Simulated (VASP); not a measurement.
Here is the system, in a cell already compressed to near 20 GPa:

```
SnSe2
1.0
    1.81006    -3.13513     0.00000
    1.81006     3.13513     0.00000
    0.00000     0.00000     5.18063
Sn Se
1 2
Direct
  0.00000   0.00000   0.00000
  0.33333   0.66667   0.30636
  0.66667   0.33333   0.69364
```

Calculation: PBEsol GGA, VASP's PBE PAW potentials (set 64) (plane waves; VASP). Numerical set-up: 500 eV cut-off, 10×10×6 Γ-centred mesh, first-order Methfessel-Paxton smearing of 0.10 eV, potentials Sn_d Se.

Without a dispersion term in the relaxation, distances and binding between the weakly bound layers, chains or molecules are unreliable, and so is what depends on them.

Q: The ions, cell shape and volume at an external pressure of 20.0 GPa are relaxed. Predict the relaxed structure.

A: 
```
SnSe2
1.0
    1.81195    -3.13840     0.00000
    1.81195     3.13840     0.00000
    0.00000     0.00000     5.18742
Sn Se
1 2
Direct
  0.00000   0.00000   0.00000
  0.33333   0.66667   0.30650
  0.66667   0.33333   0.69350
```
Space group P-3m1 (164), at a tolerance of 0.03 Å.

Q: How do energy and volume change from the first to the last step?

A: The energy (σ→0) changes by -8.5 meV/atom and the volume by +0.3 %, in 3 ionic steps.

The compound is SnSe2 in the 1T layered structure. This run relaxes it under an external pressure of 20 GPa from a cell that was already compressed slightly too far (20.6 GPa at the first step), so the small expansion isn't the response to applying the pressure. Symmetry was kept, so distortions that lower it aren't found.
